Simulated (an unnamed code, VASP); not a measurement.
# Cross-check of ScInS3 between VASP and the unnamed code, part 2 of 2

Wanted: the spread between two codes on one cell, functional and k mesh. The cell is generated by rule, not measured, and may not be a known phase. The two relaxations start from unlike cells of this crystal (the structure described is the unnamed code's start), so only their ends are compared.

VASP 6.6.1 and the unnamed code.

So far: The structure; VASP: relaxation of cell and atoms, PBEsol.

The structure was built from a prototype and need not be the compound's stable phase.

## 3. The unnamed code: relaxation of cell and atoms, PBEsol

Level of this step: the unnamed code beside VASP: Kohn-Sham DFT, plane waves, PBEsol (unnamed code).

The unnamed code runs on its PAW soft_1 files.

Its own start cell and the same functional, mesh and smearing now go to the unnamed code, which takes its cutoff from its data sets.

Contents of input.yaml:

```yaml
crystal:
  lattice:
    - [4.8691768732, 0.0, 0.0]
    - [0.0, 4.8691768732, 0.0]
    - [0.0, 0.0, 4.8691768732]
  atoms:
    - { symbol: Sc, position: [0.0, -0.0871326057, -0.0871326057] }
    - { symbol: In, position: [0.5, 0.4958376732, 0.4958376732] }
    - { symbol: S, position: [0.5, 0.5654551319, 0.0061775516] }
    - { symbol: S, position: [0.5, 0.0061775516, 0.5654551319] }
    - { symbol: S, position: [0.0, 0.5654551319, 0.5654551319] }
kpoints:
  mp_grid: { grid: [8, 8, 8] }
hamiltonian:
  xc: pbesol
  pseudopotentials: { kind: paw, paw: { folder: soft_1 }, xc_functional: pbe }
scf:
  occupations: { method: methfessel_paxton, width: 0.2 }
output:
  forces: true
  stress: true
  eigenvalues: true
relax:
  adjacent_minimum: "off"
  f_tol: 0.002
  max_steps: 120
  cell: { stress_tol: 0.03 }
```

Started as:

```
$ dft run input.yaml --threads 4 --pin off --max-ram 16384MiB --backend cpu --events-out ev --progress --plain --runs-dir out
```

Numbers of over 12 decimals in the logs are rounded to 6 here.

The log of the run:

```text
Engine: dft, aarch64-unknown-linux-gnu
Pseudopotentials: kind: paw
Pseudopotential: Sc, paw, valence charge 11, recommended cutoff 420 eV (normal), soft_1/Sc.paw
Pseudopotential: In, paw, valence charge 13, recommended cutoff 420 eV (normal), soft_1/In.paw
Pseudopotential: S, paw, valence charge 6, recommended cutoff 420 eV (normal), soft_1/S.paw
Functional definition: PBEsol
  exchange = pbesol_x
  correlation = pbesol_c
Crystal: 5 atoms, lattice volume = 115.443 Å³
Basis set: ecut = 420 eV, 2301 PW (Γ), exchange–correlation on 72×72×72 points (8 copies of the dense FFT grid, shifted against one another)
Bands: 26, of which v1, the nominal top of the filled ones, is band 21 counted from 1 (20 counted from 0)
Symmetry: 4 space group operations
Space group: Amm2 (ITA 38), of the structure as read, at distance tolerance 4.9e-5 Å
k-points: 105 of 512 (time reversal used)
Non-local potential: Sc, projectors of the file, l = 0: 3, l = 1: 2, l = 2: 3, l = 3: 1
Non-local potential: In, projectors of the file, l = 0: 2, l = 1: 2, l = 2: 2, l = 3: 1
Non-local potential: S, projectors of the file, l = 0: 2, l = 1: 2, l = 2: 1
PAW form: soft (Blöchl's): semilocal exchange-correlation on the pseudo side does not see the compensation charge
PAW frozen core: Sc, regenerated for the run's functional, and the local potential with it (the file was generated under x = pbe(κ = 0.804, μ = 0.219515), c = pbe(β = 0.066725))
PAW frozen core: In, regenerated for the run's functional, and the local potential with it (the file was generated under x = pbe(κ = 0.804, μ = 0.219515), c = pbe(β = 0.066725))
PAW frozen core: S, regenerated for the run's functional, and the local potential with it (the file was generated under x = pbe(κ = 0.804, μ = 0.219515), c = pbe(β = 0.066725))
PAW one-centre angular grid: Sc, 590 points (default); XC on 64 Gauss nodes
PAW one-centre angular grid: In, 590 points (default); XC on 64 Gauss nodes
PAW one-centre angular grid: S, 110 points (default); XC on 64 Gauss nodes
Initial density: superposition of atomic densities (chi_scale 0.1, normalization cell, long waves kept (reshape's long-wave potential 0.01 eV rms))
Initial wavefunctions: pseudopotential atomic-orbital guess
Functional: x = pbesol(κ = 0.804, μ = 0.123457), c = pbesol(β = 0.046)
SCF iter   1: F=—  HF=-10294.773412 eV  |F-HF|=—  |Δ(HF+E_count)|=         —  Δρ=3.35e-2  dr2=1.90e0  ethr=3.10e-3  ⟨swp⟩=6.3  Hψ=12891  notcnv=0
preconditioner: auto → Kerker (q_TF=auto, 2.305 Å⁻¹)  [metal: Δε(μ)=0.098 eV  Ē_g=9.118 eV  σ=0.200 eV  W_gap=0.40  n_scr=26 (ndim 8)  ℏωp=20.2 eV  f_vac=0.000  D(μ)=0.13/eV (n_scr^D=0)]
SCF iter   2: F=—  HF=-10294.446051 eV  |F-HF|=—  |Δ(HF+E_count)|=   3.27e-1  S|Δr|=    0.00e0  Δρ=2.01e-2  dr2=8.21e-1  ethr=3.10e-3  ⟨swp⟩=2.0  Hψ=4058  notcnv=0
SCF iter   3: F=—  HF=-10294.257181 eV  |F-HF|=—  |Δ(HF+E_count)|=   1.89e-1  S|Δr|=    0.00e0  Δρ=4.81e-3  dr2=7.67e-2  ethr=1.95e-3  ⟨swp⟩=2.2  Hψ=4421  notcnv=0
SCF iter   4: F=—  HF=-10294.252379 eV  |F-HF|=—  |Δ(HF+E_count)|=   4.80e-3  S|Δr|=    0.00e0  Δρ=1.86e-3  dr2=1.54e-2  ethr=1.83e-4  ⟨swp⟩=1.5  Hψ=3707  notcnv=0
SCF iter   5: F=—  HF=-10294.252679 eV  |F-HF|=—  |Δ(HF+E_count)|=   3.00e-4  S|Δr|=    0.00e0  Δρ=7.24e-4  dr2=1.38e-3  ethr=3.67e-5  ⟨swp⟩=2.3  Hψ=4150  notcnv=0
SCF iter   6: F=—  HF=-10294.253220 eV  |F-HF|=—  |Δ(HF+E_count)|=   5.41e-4  S|Δr|=    0.00e0  Δρ=2.53e-4  dr2=1.11e-4  ethr=3.28e-6  ⟨swp⟩=2.4  Hψ=4450  notcnv=0
SCF iter   7: F=—  HF=-10294.253263 eV  |F-HF|=—  |Δ(HF+E_count)|=   4.35e-5  S|Δr|=    0.00e0  Δρ=9.03e-5  dr2=1.59e-5  ethr=2.65e-7  ⟨swp⟩=2.0  Hψ=4439  notcnv=0
SCF iter   8: F=—  HF=-10294.253272 eV  |F-HF|=—  |Δ(HF+E_count)|=   9.12e-6  S|Δr|=    0.00e0  Δρ=3.15e-5  dr2=2.07e-6  ethr=3.78e-8  ⟨swp⟩=2.0  Hψ=4493  notcnv=0
SCF iter   9: F=—  HF=-10294.253273 eV  |F-HF|=—  |Δ(HF+E_count)|=   5.23e-7  S|Δr|=    0.00e0  Δρ=1.28e-5  dr2=3.72e-7  ethr=4.92e-9  ⟨swp⟩=2.1  Hψ=4396  notcnv=0
SCF iter  10: F=-10294.253273 eV  HF=-10294.253273 eV  |F-HF|=7.24e-10  |Δ(HF+E_count)|=   3.83e-8  S|Δr|=    0.00e0  Δρ=4.02e-6  dr2=3.61e-8  ethr=2.38e-10  ⟨swp⟩=7.1  Hψ=12940  notcnv=0
SCF 1 converged in 10 iterations: F = -10294.253273 eV  dr2 = 3.61e-8
  greatest PAW one-centre occupation: 0.998 electrons in one spin orbital (limit 2), on the Sc atom at site 0 (counted from 0), in its partial waves of l = 0
relax step   1: F+E_penalty+E_count = -10294.25327273 eV  Δ(F+E_penalty+E_count) = +0.000e0 eV  max|allowed force component| = 9.577e-1 eV/Å  Δτ_max = 0.0000 Å  P = +2.966 GPa  Ω = 115.443 Å³  (10 SCF iters, dr2 threshold 1.00e-7 eV, accepted)
[...]
relax step  29: F+E_penalty+E_count = -10296.92230220 eV  Δ(F+E_penalty+E_count) = -2.390e-5 eV  max|allowed force component| = 2.688e-3 eV/Å  Δτ_max = 0.0018 Å  P = -0.010 GPa  Ω = 156.419 Å³  energy of the carried Pulay correction = -9.993e-5 eV  (6 SCF iters, dr2 threshold 4.51e-9 eV, accepted)
[...]
relax step  30: F+E_penalty+E_count = -10296.92230945 eV  Δ(F+E_penalty+E_count) = -7.252e-6 eV  max|allowed force component| = 4.069e-4 eV/Å  Δτ_max = 0.0002 Å  P = +0.000 GPa  Ω = 156.384 Å³  energy of the carried Pulay correction = -9.749e-5 eV  (6 SCF iters, dr2 threshold 4.52e-10 eV, accepted)
[...]
relax step  31: F+E_penalty+E_count = -10296.92241832 eV  Δ(F+E_penalty+E_count) = -1.089e-4 eV  max|allowed force component| = 4.182e-4 eV/Å  Δτ_max = 0.0000 Å  P = -0.000 GPa  Ω = 156.384 Å³  stress off target by 1.34e-3 GPa  SCF on the basis re-selected at this cell (its energy is not comparable with the rows above)  (7 SCF iters)
basis re-selected at this cell: Δ(F+E_penalty+E_count) = -1.089e-4 eV, ΔP = -0.000 GPa vs the last step (what re-selecting the basis moved, of the pressure what is left beyond the Pulay correction that the steps carried, after the strain that the cell walked since its last selection, with what the two solves' SCF thresholds leave and, on support functions, any second-order correction that the steps lacked; it is no measure of the basis error at this ecutwfc). The dense FFT grid was sized anew with the basis: this SCF ran on 27×48×48 points, the steps before it on 27×45×45, so part of this shift can come from that change (see relax.cell in the input reference). [rest of the remark cut]
SCF converged after 7 iterations
Stability not checked: this state was not tested for a lower state beside it, because cold or Methfessel-Paxton smearing, or corrected tetrahedra, fill the levels in a way that the test cannot read (fill_not_monotonic; see scf.lower_state_search)
Free energy (F): -10296.922418 eV
Harris-Foulkes:  -10296.922418 eV  (|F-HF|=7.28e-12)
Internal energy: -10296.922418 eV  (E = F + TS)
E sigma→0 (E₀):  -10296.922418 eV
Entropy (-TS):   0.000000 eV (0.000 meV/atom)
Fermi energy:    3.502435 eV
Step filling:    the computed levels leave a gap of 1.4026 eV = 7.0 smearing widths at the electron count; against every level under it full and every level over it empty, smearing changes F+E_penalty+E_count by +3.70e-6 meV and its σ→0 estimate by -2.17e-5 meV
--- Per-component energies (eV) ---
  E_band       = -390.991549
  E_kinetic    = 743.379307
  E_local      = -3800.302771  (includes V_loc(G=0)·N_el)
  E_nonlocal   = 574.717442
  E_hartree    = 1506.399707
  E_xc         = -490.219604
  E_vxc        = -441.663307  (∫ρ·V_xc dr)
  E_paw        = -6882.733788  (= ΣΔE_a)
  E_vpaw       = -479.921751  (= ΣTr[D̂ρ^β])
  E_aug_tail   = 0.000187  (compensation charges beyond the density's cutoff)
  E_ewald      = -1948.713675
  E_core_change = 0.550777  (= ΣΔE_core)
  E_smearing   = 0.000000  (= −TS)
  E_closure    = -0.000000  (closes the sum)
  Σ components = -10296.922418   (vs F -10296.922418, Δ=0.00e0)
--- Forces (eV/Å), atoms counted from 1 ---
  atom   1  Sc    -0.00000000    -0.00041823    -0.00041823
  atom   2  In    -0.00000000    -0.00024819    -0.00024819
  atom   3  S     -0.00000000     0.00010647     0.00026226
  atom   4  S      0.00000000     0.00026226     0.00010647
  atom   5  S      0.00000000     0.00029755     0.00029755
  max |Σ_I F_I| component: 1.41e-7 eV/Å
--- Stress (GPa, compression-positive) ---
       -0.001337      -0.000000      -0.000000
       -0.000000       0.000033      -0.000041
       -0.000000      -0.000041       0.000033
  P = ⅓ Tr σ = -0.0004 GPa (-0.004 kbar)
--- Band table (eV; the first three rows and the last of 105) ---
  k-point 0: bands = [... 17 lower, 1.7377, 2.3850, 2.4448, 2.7794, 4.1820, 5.6125, 5.7143, 5.9659, ... 1 higher]
  k-point 1: bands = [... 17 lower, 1.6940, 2.1952, 2.3765, 2.7206, 4.4089, 5.6228, 5.7065, 5.9881, ... 1 higher]
  k-point 2: bands = [... 17 lower, 1.5062, 1.8027, 2.3545, 2.5830, 4.8087, 5.5994, 5.6862, 6.0905, ... 1 higher]
  k-point 104: bands = [... 17 lower, 0.8579, 1.7799, 2.0353, 2.6615, 4.3816, 5.4617, 5.9817, 6.2356, ... 1 higher]
--- Relaxed structure (28 steps of the walk, 27 accepted, 3 SCFs on fresh bases) ---
  F+E_penalty+E_count = -10296.92241832 eV   max|allowed force component| = 4.182e-4 eV/Å   (the final SCF, on the basis selected at the relaxed cell)
  cell:  # Å, volume = 156.3845 Å³
    - [3.801391, 0, 0]
    - [0, 6.583422, 1.484150]
    - [0, 1.484150, 6.583422]
  atoms:
    - { symbol: Sc, position: [0, -0.186799, -0.186799] }
    - { symbol: In, position: [0.5, 0.462291, 0.462291] }
    - { symbol: S, position: [0.5, 0.611114, 0.063433] }
    - { symbol: S, position: [0.5, 0.063433, 0.611114] }
    - { symbol: S, position: [0, 0.595754, 0.595754] }
```

The job ended after 4.8 min (4 threads of Arm Neoverse V2, shared host; peak memory 0.69 GiB).

## 4. Side by side

Known differences besides the potentials themselves: the cutoff is 420 eV in the unnamed code and 500 eV in VASP; the unnamed code makes its cores anew for this functional, VASP keeps those of its PBE data sets; the unnamed code adds a Pulay correction to the stress that steers its cell, VASP none. Total energies have different zeros and are not compared.

The two programs side by side:

```tsv
quantity	unnamed code	VASP	difference
volume (Å³)	156.38	156.26	+0.08 %
edge a after relaxation, in the typed setting (Å)	3.801	3.803	-0.05 %
edge b after relaxation, in the typed setting (Å)	6.749	6.745	+0.05 %
```

## 5. Results

```yaml
difference_in_volume_relaxation_of_cell_and_atoms_pbesol: 0.078 %
```

In words: The difference in volume is 0.078 % (relaxation of cell and atoms, PBEsol), within the 1.2 % picked in this series as the mark of a large difference, as far as the stopping tolerances let one tell. Such differences can come from data sets, numerical settings and the points named under the comparisons, not from the functional's error against experiment.

[Lines on the potential files, build, host, timing and source positions are cut from VASP's logs without a mark.]

[Logs are printed without paths, hosts, clocks, repeated set-up lines and the standing remarks that a program may print on its own settings, such as how far it seeks lower states.]

[Hosts, paths, dates, database ids (printed as entryN), source tags and the programs' standing remarks are cut or masked in the printed files.]

[VASP runs that did not converge can be left out without a line of their own.]
